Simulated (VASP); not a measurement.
# FeNi (P4/mmm) in VASP: a series of runs

FeNi is run at these levels: PBE; tasks: single point.

Program: VASP 6.6.1. These are calculated values, not measurements. Logs are shortened: lines on timing, memory, paths and dates and some standing lists are left out, and cuts for length are marked.

## Step 1: The cell of the first run

Symmetry: P4/mmm, No. 123, tetragonal system. The conventional cell has a = 2.507 Å, b = 2.507 Å, c = 3.590 Å, α = 90.00°, β = 90.00°, γ = 90.00°. Fe (site symmetry 4/mmm) has 4 Fe at 2.51 Å and 8 Ni at 2.52 Å within 3.3 Å. Ni (site symmetry 4/mmm) has 4 Ni at 2.51 Å and 8 Fe at 2.52 Å within 3.3 Å.

## Step 2: Single point, PBE, collinear spin, ferromagnetic start

Contents of INCAR:

```
  PREC = Accurate
  ENCUT = 520
  EDIFF = 1E-6
  ISMEAR = -1
  SIGMA = 0.1
  LREAL = F
  LASPH = T
  NELM = 150
  ALGO = Normal
  ISIF = 2
  LWAVE = F
  LCHARG = F
  ISPIN = 2
  MAGMOM = 2.4 0.7
  LORBIT = 11
  LMAXMIX = 4
  GGA = PE
  NBANDS = 20
```

Contents of KPOINTS:

```
Automatic mesh
0
Gamma
  14 14 9
```

Contents of POSCAR:

```
FeNi
1.0
    2.5070000000      0.0000000000      0.0000000000
    0.0000000000      2.5070000000      0.0000000000
    0.0000000000      0.0000000000      3.5902539038
Fe Ni
1 1
Direct
    0.0000000000      0.0000000000      0.0000000000
    0.5000000000      0.5000000000      0.5000000000
```

Potentials or basis: VASP PAW PBE potentials, release 64 (Fe, Ni).

Run with:

```bash
$ cat potpaw_PBE.64/Fe/POTCAR potpaw_PBE.64/Ni/POTCAR > POTCAR
$ mpirun -np 1 vasp_std > vasp.out
```

OUTCAR:

```text
PREC = Accurate
   ENCUT = 520
   EDIFF = 1E-6
   ISMEAR = -1
   LREAL = F
   LASPH = T
   NELM = 150
   ISIF = 2
   ISPIN = 2
   LORBIT = 11
   GGA = PE

 ion  position               nearest neighbor table
   1  0.000  0.000  0.000-   2 2.52   2 2.52   2 2.52   2 2.52   2 2.52   2 2.52   2 2.52   2 2.52

   2  0.500  0.500  0.500-   1 2.52   1 2.52   1 2.52   1 2.52   1 2.52   1 2.52   1 2.52   1 2.52

  LATTYP: Found a simple tetragonal cell.
 ALAT       =     2.5070000000
 C/A-ratio  =     1.4320917047

  Lattice vectors:

 A1 = (   2.5070000000,   0.0000000000,   0.0000000000)
 A2 = (   0.0000000000,   2.5070000000,   0.0000000000)
 A3 = (   0.0000000000,   0.0000000000,   3.5902539038)

Analysis of symmetry for initial positions (statically):
=====================================================================
 Subroutine PRICEL returns:
 Original cell was already a primitive cell.

 Routine SETGRP: Setting up the symmetry group for a
 simple tetragonal supercell.

 Subroutine GETGRP returns: Found 16 space group operations
 (whereof 16 operations were pure point group operations)
 out of a pool of 16 trial point group operations.

The static configuration has the point symmetry D_4h.

Analysis of symmetry for dynamics (positions and initial velocities):
=====================================================================
 Subroutine PRICEL returns:
 Original cell was already a primitive cell.

 Routine SETGRP: Setting up the symmetry group for a
 simple tetragonal supercell.

 Subroutine GETGRP returns: Found 16 space group operations
 (whereof 16 operations were pure point group operations)
 out of a pool of 16 trial point group operations.

The dynamic configuration has the point symmetry D_4h.

Analysis of structural, dynamic, and magnetic symmetry:
=====================================================================
 Subroutine PRICEL returns:
 Original cell was already a primitive cell.

 Routine SETGRP: Setting up the symmetry group for a
 simple tetragonal supercell.

 Subroutine GETGRP returns: Found 16 space group operations
 (whereof 16 operations were pure point group operations)
 out of a pool of 16 trial point group operations.

The overall configuration has the point symmetry D_4h.

 Subroutine INISYM returns: Found 16 space group operations
 (whereof 16 operations are pure point group operations),
 and found     1 'primitive' translations

----------------------------------------------------------------------------------------

                                     Primitive cell

  volume of cell :      22.5649

  direct lattice vectors                    reciprocal lattice vectors
     2.507000000  0.000000000  0.000000000     0.398883127  0.000000000  0.000000000
     0.000000000  2.507000000  0.000000000     0.000000000  0.398883127  0.000000000
     0.000000000  0.000000000  3.590253904     0.000000000  0.000000000  0.278531833

  length of vectors
     2.507000000  2.507000000  3.590253904     0.398883127  0.398883127  0.278531833

  position of ions in fractional coordinates (direct lattice)
     0.000000000  0.000000000  0.000000000
     0.500000000  0.500000000  0.500000000

  ion indices of the primitive-cell ions
   primitive index   ion index
                 1           1
                 2           2

----------------------------------------------------------------------------------------

 KPOINTS: Automatic mesh

Automatic generation of k-mesh.
 Grid dimensions read from file:
 generate k-points for:   14   14    9

 Generating k-lattice:

  Cartesian coordinates                     Fractional coordinates (reciprocal lattice)
     0.028491652  0.000000000  0.000000000     0.071428571  0.000000000  0.000000000
     0.000000000  0.028491652  0.000000000     0.000000000  0.071428571  0.000000000
     0.000000000  0.000000000  0.030947981     0.000000000  0.000000000  0.111111111

  Length of vectors
     0.028491652  0.028491652  0.030947981

  Shift w.r.t. Gamma in fractional coordinates (k-lattice)
     0.000000000  0.000000000  0.000000000

 Subroutine IBZKPT returns following result:
 ===========================================

 Found    180 irreducible k-points:

 Following reciprocal coordinates:
            Coordinates               Weight
  0.000000  0.000000  0.000000      1.000000
  0.071429  0.000000  0.000000      4.000000
  0.142857  0.000000  0.000000      4.000000
  0.214286  0.000000  0.000000      4.000000
  0.285714  0.000000  0.000000      4.000000
  0.357143  0.000000  0.000000      4.000000
[... 16 lines left out ...]
  0.285714  0.214286  0.000000      8.000000
  0.357143  0.214286  0.000000      8.000000
 [... further k-points ...]
   k-points           NKPTS =    180   k-points in BZ     NKDIM =    180   number of bands    NBANDS=     20
   number of dos      NEDOS =    301   number of ions     NIONS =      2
   total plane-waves  NPLWV =  11200
   dimension x,y,z NGX =    20 NGY =   20 NGZ =   28
   dimension x,y,z NGXF=    40 NGYF=   40 NGZF=   56
   ions per type =               1   1
   NGX,Y,Z   is equivalent  to a cutoff of  13.26, 13.26, 12.97 a.u.
   NGXF,Y,Z  is equivalent  to a cutoff of  26.53, 26.53, 25.93 a.u.
 SYSTEM =  unknown system
   PREC   = accura    normal or accurate (medium, high low for compatibility)
   ISTART =      0    job   : 0-new  1-cont  2-samecut
   ICHARG =      2    charge: 1-file 2-atom 10-const
   ISPIN  =      2    spin polarized calculation?
   LNONCOLLINEAR =      F non collinear calculations
   LSORBIT =      F    spin-orbit coupling
   LASPH  =      T    aspherical Exc in radial PAW
   ENCUT  =  520.0 eV  38.22 Ry    6.18 a.u.   4.66  4.66  6.68*2*pi/ulx,y,z
   NELM   =    150;   NELMIN=  2; NELMDL= -5     # of ELM steps
   EDIFF  = 0.1E-05   stopping-criterion for ELM
   LREAL  =      F    real-space projection
   EDIFFG = 0.1E-04   stopping-criterion for IOM
   NSW    =      0    number of steps for IOM
   IBRION =     -1    ionic relax: 0-MD 1-quasi-New 2-CG
   NFREE  =      0    steps in history (QN), initial steepest desc. (CG)
   ISIF   =      2    stress and relaxation
   ISYM   =      2    0-nonsym 1-usesym 2-fastsym
   POTIM  = 0.5000    time-step for ionic-motion
   TEBEG  =    0.0;   TEEND  =   0.0 temperature during run
   PSTRESS=    0.0 pullay stress
   NELECT =      18.0000    total number of electrons
   NUPDOWN=      -1.0000    fix difference up-down
   EMIN   =  10.00;   EMAX   =-10.00  energy-range for DOS
   EFERMI =   0.00;   METHOD = LEGACY
   ISMEAR =    -1;   SIGMA  =   0.10  broadening in eV -4-tet -1-fermi 0-gaus
   EFERMI_NEDOS =   21; number of points for ismear=-14 and -15
   IALGO  =     38    algorithm
   IMIX   =      4    mixing-type and parameters
     AMIX     =   0.40;   BMIX     =  1.00
     AMIX_MAG =   1.60;   BMIX_MAG =  1.00
  volume/ion in A,a.u.               =      11.28        76.14
  Fermi-wavevector in a.u.,A,eV,Ry     =   1.518289  2.869150 31.364162  2.305201
  Thomas-Fermi vector in A             =   2.627430
   LORBIT       =     11    0 simple, 1 ext, 2 COOP (PROOUT), +10 PAW based schemes
   GGA     = PE    functional components
   LHFCALC =     F    Hartree Fock is set to
   AEXX    =    0.0000 exact exchange contribution
   IVDW    =     0    specifies the selected vdW correction
   LEPSILON=     F    determine dielectric tensor
   LRPA    =     F    only Hartree local field effects (RPA)
 spin polarized calculation
  energy-cutoff  :      520.00
  volume of cell :       22.56
 maximum number of plane-waves:       625
 NGX is ok and might be reduce to    20
   NGX =  9   NGY =  9   NGZ = 13

 number of electron      17.9999996 magnetization       3.2330752

 Free energy of the ion-electron system (eV)
  ---------------------------------------------------
  ext. energy  EPLUGINS =         0.00000000
  ---------------------------------------------------
  free energy    TOTEN  =       -13.86414709 eV

  energy without entropy =      -13.81822754  energy(sigma->0) =      -13.84118731

 E-fermi :   7.5645     XC(G=0): -13.0923

 val. band max:        7.5617628092   @ k =   0.2143   0.2143   0.4444
 cond. band min:       7.5678261973   @ k =   0.2857   0.0000   0.4444
 fundamental gap:      0.0060633882
 Fermi energy:         7.5645277528

 spin component 1

 k-point     1 :       0.0000    0.0000    0.0000
  band No.  band energies     occupation
      1      -1.2495      1.00000
      2       2.4900      1.00000
      3       3.1724      1.00000
      4       4.9864      1.00000
      5       5.0299      1.00000
      6       5.0299      1.00000
[... 12 lines left out ...]
     19      34.2693      0.00000
     20      34.4904      0.00000

 k-point     2 :       0.0714    0.0000    0.0000
  band No.  band energies     occupation
      1      -1.1166      1.00000
      2       2.5615      1.00000
      3       3.2223      1.00000
      4       4.9861      1.00000
      5       5.0256      1.00000
      6       5.0588      1.00000
[... 12 lines left out ...]
     19      32.9050      0.00000
     20      33.4936      0.00000

 k-point     3 :       0.1429    0.0000    0.0000
  band No.  band energies     occupation
      1      -0.7250      1.00000
      2       2.7615      1.00000
      3       3.3656      1.00000
      4       4.8633      1.00000
      5       5.1205      1.00000
      6       5.1439      1.00000
[... 12 lines left out ...]
     19      33.0653      0.00000
     20      33.9697      0.00000

 k-point     4 :       0.2143    0.0000    0.0000
  band No.  band energies     occupation
      1      -0.0972      1.00000
      2       3.0525      1.00000
      3       3.5771      1.00000
      4       4.6845      1.00000
      5       5.1965      1.00000
      6       5.2799      1.00000
[... 429 lines left out ...]
 k-point    23 :       0.2857    0.2143    0.0000
  band No.  band energies     occupation
      1       1.5950      1.00000
      2       3.4669      1.00000
      3       4.0380      1.00000
      4       4.3202      1.00000
      5       4.3816      1.00000
      6       5.3856      1.00000
[... 12 lines left out ...]
     19      28.7677      0.00000
     20      33.3164      0.00000

 k-point    24 :       0.3571    0.2143    0.0000
  band No.  band energies     occupation
      1       2.2662      1.00000
      2       3.4962      1.00000
      3       3.8451      1.00000
      4       4.0600      1.00000
      5       4.6268      1.00000
      6       5.2547      1.00000
[... 12 lines left out ...]
     19      29.7129      0.00000
     20      33.4424      0.00000

 [... further k-points ...]

 spin component 2

 k-point     1 :       0.0000    0.0000    0.0000
  band No.  band energies     occupation
      1      -1.1676      1.00000
      2       3.6163      1.00000
      3       4.3280      1.00000
      4       6.2435      1.00000
      5       6.2435      1.00000
      6       6.5982      0.99994
[... 12 lines left out ...]
     19      34.5313      0.00000
     20      34.7193      0.00000

 k-point     2 :       0.0714    0.0000    0.0000
  band No.  band energies     occupation
      1      -1.0343      1.00000
      2       3.6928      1.00000
      3       4.3730      1.00000
      4       6.1812      1.00000
      5       6.2680      1.00000
      6       6.6427      0.99990
[... 12 lines left out ...]
     19      33.1406      0.00000
     20      33.7869      0.00000

 k-point     3 :       0.1429    0.0000    0.0000
  band No.  band energies     occupation
      1      -0.6407      1.00000
      2       3.9088      1.00000
      3       4.4986      1.00000
      4       6.0081      1.00000
      5       6.3383      1.00000
      6       6.7524      0.99970
[... 12 lines left out ...]
     19      33.2258      0.00000
     20      34.3736      0.00000

 k-point     4 :       0.2143    0.0000    0.0000
  band No.  band energies     occupation
      1      -0.0055      1.00000
      2       4.2269      1.00000
      3       4.6718      1.00000
      4       5.7628      1.00000
      5       6.4453      0.99999
      6       6.8211      0.99941
[... 429 lines left out ...]
 k-point    23 :       0.2857    0.2143    0.0000
  band No.  band energies     occupation
      1       1.7934      1.00000
      2       4.6216      1.00000
      3       5.2054      1.00000
      4       5.3962      1.00000
      5       5.4327      1.00000
      6       6.4091      0.99999
[... 12 lines left out ...]
     19      29.0481      0.00000
     20      33.8683      0.00000

 k-point    24 :       0.3571    0.2143    0.0000
  band No.  band energies     occupation
      1       2.6054      1.00000
      2       4.6002      1.00000
      3       4.9652      1.00000
      4       5.2182      1.00000
      5       5.6210      1.00000
      6       6.4401      0.99999
[... 12 lines left out ...]
     19      29.9884      0.00000
     20      33.8713      0.00000

 [... further k-points ...]

------------------------ aborting loop because EDIFF is reached ----------------------------------------

  FORCE on cell =-STRESS in cart. coord.  units (eV):
  Direction    XX          YY          ZZ          XY          YZ          ZX
  --------------------------------------------------------------------------------------
  -------------------------------------------------------------------------------------
  Total        0.1065114      0.1065114      0.0158677     -0.0000000      0.0000000      0.0000000
  in kB        7.5626333      7.5626333      1.1266558     -0.0000000      0.0000000      0.0000000
  external PRESSURE =       5.4173075 kB  Pullay stress =       0.0000000 kB

 VOLUME and BASIS-vectors are now :
 -----------------------------------------------------------------------------
  energy-cutoff  :      520.00
  volume of cell :       22.56
      direct lattice vectors                 reciprocal lattice vectors
     2.507000000  0.000000000  0.000000000     0.398883127  0.000000000  0.000000000
     0.000000000  2.507000000  0.000000000     0.000000000  0.398883127  0.000000000
     0.000000000  0.000000000  3.590253904     0.000000000  0.000000000  0.278531833

 POSITION                                       TOTAL-FORCE (eV/Angst)
 -----------------------------------------------------------------------------------
      0.00000      0.00000      0.00000         0.000000      0.000000      0.000000
      1.25350      1.25350      1.79513         0.000000      0.000000      0.000000
 -----------------------------------------------------------------------------------
    total drift:                               -0.000000      0.000000      0.000000

  FREE ENERGIE OF THE ION-ELECTRON SYSTEM (eV)
  ---------------------------------------------------
  free  energy   TOTEN  =       -13.8641470890 eV

  energy  without entropy=      -13.8182275385  energy(sigma->0) =      -13.84118731

 total charge

# of ion       s       p       d       tot
------------------------------------------
    1        0.473   0.502   6.190   7.164
    2        0.514   0.528   8.313   9.355
--------------------------------------------------
tot          0.987   1.030  14.503  16.519

 magnetization (x)

# of ion       s       p       d       tot
------------------------------------------
    1        0.001  -0.022   2.649   2.627
    2       -0.028  -0.065   0.710   0.617
--------------------------------------------------
tot         -0.028  -0.087   3.359   3.244
```

Run time: 2.2 min. Hardware: 1 thread of Intel Xeon 8259CL, shared host; peak memory 0.24 GiB.

What came out:

```
Free energy                                           : -13.8641 eV
Pressure                                              : 0.5 GPa
Net moment                                            : 3.23 μB per cell
Site moments                                          : Fe +2.63; Ni +0.62 μB
Valence electrons inside the program's atomic spheres : Fe 7.16; Ni 9.36
```

Stress tensor (GPa, compression positive):
```
0.76 0.00 0.00
0.00 0.76 0.00
0.00 0.00 0.11
```

Levels at points of the mesh, in eV from the Fermi level:
Spin up:
```csv
k point,band 7,band 8,band 9,band 10,band 11,band 12,band 13,band 14,band 15,band 16
"(0.00, 0.00, 0.00)",-1.61,-1.41,-0.68,-0.46,-0.46,2.22,9.05,14.71,14.71,19.60
"(0.50, 0.00, 0.00)",-2.06,-1.74,-1.45,-1.41,0.77,1.34,11.31,11.33,12.23,13.07
"(0.50, 0.50, 0.00)",-0.66,-0.49,-0.49,-0.09,2.54,2.54,9.16,9.57,13.91,14.47
```
Spin down:
```tsv
k point	band 5	band 6	band 7	band 8	band 9	band 10	band 11	band 12
(0.00, 0.00, 0.00)	-1.32	-0.97	-0.44	0.31	1.66	1.66	2.10	2.32
(0.50, 0.00, 0.00)	-1.48	-1.19	-0.96	-0.74	0.84	1.23	1.55	3.48
(0.50, 0.50, 0.00)	0.39	0.66	1.38	1.38	1.74	2.40	2.61	2.61
```

(Part 1 of 2 ends here.)
